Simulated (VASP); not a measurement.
Computed with PBE GGA with D3 dispersion (Becke-Johnson damping), VASP's PBE PAW potentials (set 64) (plane waves; VASP).

VASP input:

### INCAR
```
ALGO = Normal
DIPOL = 0.5 0.5 0.5
EDIFF = 1E-6
ENCUT = 450
GGA = PE
IDIPOL = 3
ISMEAR = 1
IVDW = 12
LASPH = .TRUE.
LCHARG = .FALSE.
LDIPOL = .TRUE.
LORBIT = 11
LREAL = Auto
LVHAR = .TRUE.
LWAVE = .FALSE.
NELM = 100
NELMIN = 4
PREC = Normal
SIGMA = 0.1
SYMPREC = 1E-4
SYSTEM = Al slab of C/Al
```

**POSCAR**
```
Al slab of C/Al
1
    4.9200000000     0.0000000000     0.0000000000
   -2.4600000000     4.2608450000     0.0000000000
    0.0000000000     0.0000000000    22.0148060000
Al
12
Direct
  0.0000000000   1.0000000000   0.3449190568
  0.3333330000   1.0000000000   0.4495285434
  0.3333330000   0.3333330000   0.5504714566
  1.0000000000   1.0000000000   0.6550809432
  0.3333330000   0.6666670000   0.3449190568
  0.6666670000   0.6666670000   0.4495285434
  0.6666670000   1.0000000000   0.5504714566
  0.3333330000   0.6666670000   0.6550809432
  0.6666670000   0.3333330000   0.3449190568
  0.0000000000   0.3333330000   0.4495285434
  0.0000000000   0.6666670000   0.5504714566
  0.6666670000   0.3333330000   0.6550809432
```

**KPOINTS**
```
Automatic mesh
0
Gamma
6 6 1
0 0 0
```

POTCAR, in this order: Al (PBE.64 set). Program: vasp_std. Read from the step before: WAVECAR.

Output

**OSZICAR**
```
       N       E                     dE             d eps       ncg     rms          rms(c)
DAV:   1    -0.425698535937E+02   -0.42570E+02   -0.29433E-05   387   0.186E-02    0.389E-03
DAV:   2    -0.425698514626E+02    0.21311E-05   -0.81269E-06   360   0.121E-02    0.163E-03
DAV:   3    -0.425698512920E+02    0.17060E-06   -0.11530E-06   202   0.471E-03    0.614E-04
DAV:   4    -0.425698513275E+02   -0.35486E-07   -0.24540E-07   178   0.264E-03
   1 F= -.45715980E+02 E0= -.45719543E+02  d E =0.106898E-01
```

**OUTCAR**
```
------------------------ aborting loop because EDIFF is reached ----------------------------------------
 Edisp (eV)   -3.14613
  FORCE on cell =-STRESS in cart. coord.  units (eV):
  Direction    XX          YY          ZZ          XY          YZ          ZX
  --------------------------------------------------------------------------------------
  Total      -2.65697    -2.65697     0.12141     0.00000     0.00000    -0.00000
  in kB      -9.22404    -9.22404     0.42150     0.00000     0.00000    -0.00000
  external pressure =       -6.01 kB  Pullay stress =        0.00 kB
  volume of cell :      461.50
      direct lattice vectors                 reciprocal lattice vectors
     4.920000000  0.000000000  0.000000000     0.203252033  0.117347615  0.000000000
    -2.460000000  4.260845000  0.000000000     0.000000000  0.234695231  0.000000000
     0.000000000  0.000000000 22.014806000     0.000000000  0.000000000  0.045423975
 POSITION                                       TOTAL-FORCE (eV/Angst)
 -----------------------------------------------------------------------------------
      0.00000      0.00000      7.59333         0.000000      0.000000     -0.005909
      1.64000      0.00000      9.89628        -0.000000      0.000000     -0.001252
      0.82000      1.42028     12.11852         0.000000      0.000000      0.001252
      0.00000      0.00000     14.42148        -0.000000      0.000000      0.005909
     -0.00000      2.84056      7.59333        -0.000000     -0.000000     -0.005909
      1.64000      2.84056      9.89628        -0.000000     -0.000000     -0.001252
      3.28000      0.00000     12.11852        -0.000000     -0.000000      0.001252
     -0.00000      2.84056     14.42148         0.000000      0.000000      0.005909
      2.46000      1.42028      7.59333        -0.000000     -0.000000     -0.005909
     -0.82000      1.42028      9.89628         0.000000     -0.000000     -0.001252
     -1.64000      2.84056     12.11852         0.000000      0.000000      0.001252
      2.46000      1.42028     14.42148        -0.000000     -0.000000      0.005909
 -----------------------------------------------------------------------------------
    total drift:                                0.000000     -0.000000      0.000000
  FREE ENERGIE OF THE ION-ELECTRON SYSTEM (eV)
  ---------------------------------------------------
  free  energy   TOTEN  =       -45.7159798073 eV

  energy  without entropy=      -45.7266696066  energy(sigma->0) =      -45.71954307

 total charge

# of ion       s       p       d       tot
------------------------------------------
    1        0.454   0.313   0.000   0.767
    2        0.429   0.358   0.000   0.786
    3        0.429   0.358   0.000   0.786
    4        0.454   0.313   0.000   0.767
    5        0.454   0.313   0.000   0.767
    6        0.429   0.358   0.000   0.786
    7        0.429   0.358   0.000   0.786
    8        0.454   0.313   0.000   0.767
    9        0.454   0.313   0.000   0.767
   10        0.429   0.358   0.000   0.786
   11        0.429   0.358   0.000   0.786
   12        0.454   0.313   0.000   0.767
--------------------------------------------------
tot          5.297   4.024   0.000   9.322
```
(Selected blocks of OUTCAR.)

The cell is a four-layer Al(111) slab with vacuum, built from Al (fcc). Its in-plane lattice is strained to match a 2×2 graphite cell, so the energy and in-plane stress include that strain.
